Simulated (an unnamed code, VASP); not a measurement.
## One calculation of Si4Sn, two programs

```
CELL_PARAMETERS angstrom
-2.76597 2.76597 2.76597
2.76597 -2.76597 2.76597
2.76597 2.76597 -2.76597
ATOMIC_POSITIONS crystal
Si 0.50000 0.50000 0.50000
Si 0.50000 0.00000 0.00000
Si 0.00000 0.00000 0.50000
Si 0.00000 0.50000 0.00000
Sn 0.00000 0.00000 0.00000
```

Change from the starting cell: species swapped into the Hg4Pt type (Im-3m, No. 229).

Alike in both runs: task relaxation of cell and atoms; functional PBE; k mesh 4 × 4 × 4; occupations gaussian, width 0.1 eV; no spin polarisation.

```csv
,VASP,unnamed code
version,VASP 6.6.1,unnamed code
potentials or method,"VASP PAW PBE potentials, release 64 (Si, Sn_d)","scalar-relativistic, plane waves, PAW"
plane-wave cutoff (eV),600,420
valence electrons in the cell,30,30
```

|  | VASP | unnamed code | unnamed code less VASP |
| --- | --- | --- | --- |
| gap on the k mesh at the Fermi level, each at its own relaxed structure (eV) | none | none | - |
| relaxed volume (Å³/atom) | 23.21 | 23.22 | +0.011 |
| relaxed cell length with the largest relative difference (Å) | 5.322 | 5.323 | +0.0008 |
| energy change over the relaxation (meV/atom) | -492 | -496 | -3.2 |

A gap of «none» marks a metal or a gap that the smearing closes.

Caveats: the k mesh is coarse (spacing up to 0.40 Å⁻¹), so the values aren't converged; the volume moved by over 15 % (VASP).

Run times:

|  | VASP | unnamed code |
| --- | --- | --- |
| wall time | not given | 8.7 s |
| run on | 1 core | 1 thread |
| processor | Intel Xeon 6975P-C (Granite Rapids) | Intel Xeon at 2.7 GHz |
| launch command | `mpirun -np 1 vasp_std > vasp.out` | `dft run input.yaml --threads 1 --pin off --max-ram 2560MiB --backend cpu --events-out ev --progress --plain --runs-dir out` |

Each time is that of a single run on a host shared with other jobs, which can slow it. The unnamed code's time covers its whole relaxation, of 6 steps. The unnamed code was a development build. These times show the scale of the cost.
